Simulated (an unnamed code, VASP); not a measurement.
# H52C107S10N10O21F10 in two plane-wave programs, part 2 of 2

Aim: how closely do two programs agree when they are given the same cell, functional and k mesh? The cell is taken from a series of runs on this material, whose earlier steps may have relaxed, scaled, displaced or heated it; both programs get it as it stands.

VASP 6.6.1 and the unnamed code.

So far: Set-up; the unnamed code: single point, PBEsol.

### 3. VASP: single point, PBEsol

Level of this step: PBEsol; plane waves and PAW (C, N, H, S, O, F) (VASP).

The same cell, functional, mesh and smearing now go to VASP, with its own data sets.

Lines of VASP's logs that name or quote its potential files are left out.

INCAR

```
SYSTEM = H52C107S10N10O21F10
PREC = Accurate
ENCUT = 520
EDIFF = 1E-06
NELM = 120
ISMEAR = -1
SIGMA = 0.05
LREAL = Auto
ALGO = Normal
GGA = PS
NBANDS = 540
LORBIT = 11
LWAVE = .FALSE.
LCHARG = .FALSE.
ISIF = 2
LASPH = .TRUE.
GGA_COMPAT = .FALSE.
```

POSCAR

```
H52C107S10N10O21F10
1.0
   14.7600000000      0.0000000000      0.0000000000
    0.0000000000     12.7825300000      0.0000000000
    0.0000000000      0.0000000000     12.4456900000
C N H S O F
107 10 52 10 21 10
Direct
    0.0000000000      0.0000000000      0.0000000000
    0.0833300000      0.0555500000      0.0000000000
    0.0833300000      0.1666600000      0.0000000000
    0.0000000000      0.2222200000      0.0000000000
    0.0000000000      0.3333300000      0.0000000000
    0.0833300000      0.3888900000      0.0000000000
    0.0833300000      0.5000000000      0.0000000000
    0.0000000000      0.5555600000      0.0000000000
    0.0000000000      0.6666700000      0.0000000000
    0.0833300000      0.7222200000      0.0000000000
    0.0833300000      0.8333300000      0.0000000000
    0.0000000000      0.8888900000      0.0000000000
    0.1666700000      0.0000000000      0.0000000000
    0.2500000000      0.0555500000      0.0000000000
    0.2500000000      0.1666600000      0.0000000000
    0.1666700000      0.2222200000      0.0000000000
    0.1666700000      0.3333300000      0.0000000000
    0.2500000000      0.3888900000      0.0000000000
    0.2500000000      0.5000000000      0.0000000000
    0.1666700000      0.5555600000      0.0000000000
    0.1666700000      0.6666700000      0.0000000000
    0.2500000000      0.7222200000      0.0000000000
    0.2500000000      0.8333300000      0.0000000000
    0.1666700000      0.8888900000      0.0000000000
    0.3333300000      0.0000000000      0.0000000000
    0.4166700000      0.0555500000      0.0000000000
    0.4166700000      0.1666600000      0.0000000000
    0.3333300000      0.2222200000      0.0000000000
    0.3333300000      0.3333300000      0.0000000000
    0.4166700000      0.3888900000      0.0000000000
[... 174 atom lines left out ...]
    0.5005400000      0.8723900000      0.2522300000
    0.5374400000      0.5593700000      0.4013600000
    0.7701200000      0.8718200000      0.2135400000
    0.8434400000      0.0507700000      0.5474200000
    0.0803600000      0.9731600000      0.7727500000
    0.8803000000      0.7313300000      0.7711400000
```

KPOINTS

```
Automatic mesh
0
Gamma
1 1 1
0 0 0
```

PAW data sets: C, N, H, S, O and F (PBE family, release 64).

Launch:

```sh
> export OMP_NUM_THREADS=3
> mpirun -np 1 vasp_gam
```

Numbers of over 12 decimals in the logs are rounded to 6 here.

What it wrote:

```text
[banner, memory and clock lines left out]
running    1 mpi-ranks, on    1 nodes
[...]
Offloading initialized ...    1 GPUs detected
[...]
|                                                                             |
|               ----> ADVICE to this user running VASP <----                  |
|                                                                             |
|     You enforced a specific xc type in the INCAR file but a different       |
|     [... a line on the potential file left out ...]
|     I HOPE YOU KNOW WHAT YOU ARE DOING!                                     |
|                                                                             |

 LDA part: xc-table for (Slater+PW92), standard interpolation
 POSCAR, INCAR and KPOINTS ok, starting setup
[...]
entering main loop
       N       E                     dE             d eps       ncg     rms          rms(c)
DAV:   1     0.692440166961E+04    0.69244E+04   -0.43661E+05  1088   0.140E+03
DAV:   2    -0.868153581403E+03   -0.77926E+04   -0.74055E+04  1424   0.341E+02
DAV:   3    -0.162797352510E+04   -0.75982E+03   -0.75047E+03  1304   0.112E+02
DAV:   4    -0.164781528940E+04   -0.19842E+02   -0.19726E+02  1328   0.195E+01
[...]
DAV:  19    -0.151759728170E+04   -0.51331E-05   -0.12889E-05  1352   0.697E-03    0.491E-03
DAV:  20    -0.151759728384E+04   -0.21425E-05   -0.36488E-06  1112   0.365E-03    0.302E-03
DAV:  21    -0.151759728417E+04   -0.32655E-06   -0.55298E-07   832   0.166E-03
   1 F= -.15175973E+04 E0= -.15174588E+04  d E =-.276870E+00
```

Parts of OUTCAR (step 3):

```text
  FREE ENERGIE OF THE ION-ELECTRON SYSTEM (eV)
  ---------------------------------------------------
  free  energy   TOTEN  =     -1517.5972841684 eV

  energy  without entropy=    -1517.3204141029  energy(sigma->0) =    -1517.45884914
```

The run ends at a pressure of 1.81 GPa, with forces up to 6.3 eV/Å.

### 4. Comparison

Known differences besides the potentials themselves: the cutoff is 420 eV in the unnamed code and 520 eV in VASP (PREC = Accurate, projectors in real space); the unnamed code makes its cores anew for this functional, VASP keeps those of its PBE data sets. Total energies have different zeros and are not compared.

Forces on 9 of the 210 atoms, those with the largest forces and the largest differences (eV/Å; atoms numbered as in POSCAR):

| atom | unnamed code x, y, z | VASP x, y, z |
| --- | --- | --- |
| C75 | -2.504, 3.599, 0.789 | -2.450, 3.547, 0.791 |
| C83 | -2.207, -3.811, -1.360 | -2.253, -3.782, -1.373 |
| C97 | 0.159, 2.146, 4.659 | 0.170, 2.089, 4.619 |
| C103 | -4.283, 1.204, -1.147 | -4.329, 1.249, -1.162 |
| H160 | 2.320, -3.454, 2.054 | 2.332, -3.467, 2.064 |
| S176 | -2.237, -3.980, 0.335 | -2.407, -3.755, 0.430 |
| S178 | 5.705, -1.964, 2.225 | 5.560, -2.155, 2.099 |
| S179 | 0.089, -3.875, -0.231 | -0.173, -3.728, -0.469 |
| O198 | -2.382, 2.254, 0.478 | -2.011, 2.196, 0.494 |

The forces differ by 51 meV/Å r.m.s., which is 5.2 % of the r.m.s. force of 0.991 eV/Å (both taken over all components).

### 5. Results

- r.m.s. force difference (single point, PBEsol): 5.2 % of the r.m.s. force

**Reading.** The r.m.s. force difference is 5.2 % of the r.m.s. force (single point, PBEsol), beyond the 3 % picked in this series as the mark of a large difference. What causes the difference of the single point, PBEsol pair stays open here. Such differences can come from data sets, numerical settings and the points named under the comparisons, not from the functional's error against experiment.

[Lines on the potential files, build, host, timing and source positions are cut from VASP's logs without a mark.]

[Logs are printed without paths, hosts, clocks, repeated set-up lines and the standing remarks that a program may print on its own settings, such as how far it seeks lower states.]

[Hosts, paths, dates, database ids (printed as entryN), source tags and the programs' standing remarks are cut or masked in the printed files.]

[VASP runs that did not converge can be left out without a line of their own.]
